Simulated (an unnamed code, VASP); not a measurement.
# One calculation of AlPCl2, two programs

```xyz
4
Lattice="4.1264 0.0000 0.0000 -2.0632 3.4034 0.0000 0.0000 0.0000 33.9600" Properties=species:S:1:pos:R:3 pbc="T T T"
Al    0.0000    2.3132   16.3944
P     2.0632    1.2163   15.6665
Cl    0.0000    2.1514   18.4890
Cl    2.0632    1.1258   13.5901
```

Change from the starting cell: strain along x +0.050, atoms relaxed.

Alike in both runs: functional PBE; dispersion D3(BJ); k mesh 9 × 9 × 1; occupations gaussian, width 0.02 eV; no spin polarisation.

The unnamed code relaxed the structure, and its values are those at the end. VASP's run is a single point on that final structure, the one shown.

|  | VASP | unnamed code |
| --- | --- | --- |
| version | VASP 6.6.1 | unnamed code |
| potentials or method | VASP PAW PBE potentials, release 64 (Al, P, Cl) | scalar-relativistic, plane waves, PAW |
| plane-wave cutoff (eV) | 520 | 420 |
| valence electrons in the cell | 22 | 22 |

VASP gave:

| Property | Result |
| --- | --- |
| gap on the k mesh at the Fermi level (eV) | 1.80 |
| least direct gap on the mesh (eV) | 1.80 |
| rms of the force components (eV/Å) | 0.041 |

**Question.** Which values does the unnamed code return?

**Answer.** gap on the k mesh at the Fermi level (eV): 1.80; least direct gap on the mesh (eV): 1.80; rms of the force components (eV/Å): 0.001.

The unnamed code warned: «stress_scf_threshold_loose».
